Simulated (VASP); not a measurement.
Here is the system:

```xyz
3
Lattice="0.0000 2.6788 2.6788 2.6788 0.0000 2.6788 2.6788 2.6788 0.0000" Properties=species:S:1:pos:R:3 pbc="T T T"
Si     1.3394     1.3394     1.3394
Si     4.0182     4.0182     4.0182
Ni     0.0000     0.0000     0.0000
```

Calculation: LDA (Ceperley-Alder, Perdew-Zunger), VASP's LDA PAW potentials (set 64) (plane waves; VASP). Numerical set-up: 480 eV cut-off, 14×14×14 Γ-centred mesh, first-order Methfessel-Paxton smearing of 0.10 eV, potentials Si Ni.

Each row applies one change to this cell, which was relaxed at other settings and keeps the small stress of the first row; at a fixed cut-off the stress holds a Pulay part, so it need not integrate to ΔE exactly. Stress is in GPa, positive when the cell is compressed.

```csv
change,ΔE (meV/atom),σxx,σyy,σzz,"largest shear component, with its sign (GPa)",largest force (eV/Å)
none,0.0,-0.34,-0.34,-0.34,0.00,0.000
uniaxial strain of +0.5 % along z,0.3,-1.06,-1.06,-1.32,0.00,0.000
uniaxial strain of -0.5 % along z,0.1,0.40,0.40,0.65,0.00,0.000
uniaxial strain of +1.0 % along z,1.0,-1.74,-1.74,-2.31,0.00,0.000
uniaxial strain of -1.0 % along z,0.6,1.17,1.17,1.69,0.00,0.000
uniaxial strain of +1.5 % along z,2.2,-2.41,-2.41,-3.31,0.00,0.000
uniaxial strain of +2.0 % along z,3.7,-3.06,-3.06,-4.31,0.00,0.000
uniaxial strain of +2.5 % along z,5.6,-3.71,-3.71,-5.29,0.00,0.000
```

Failed runs are left out, and for metals the shear rows, which the mesh's noise covers.

The compound is NiSi2 in the fluorite structure. The run is not spin-polarised, so no magnetic state was tried.
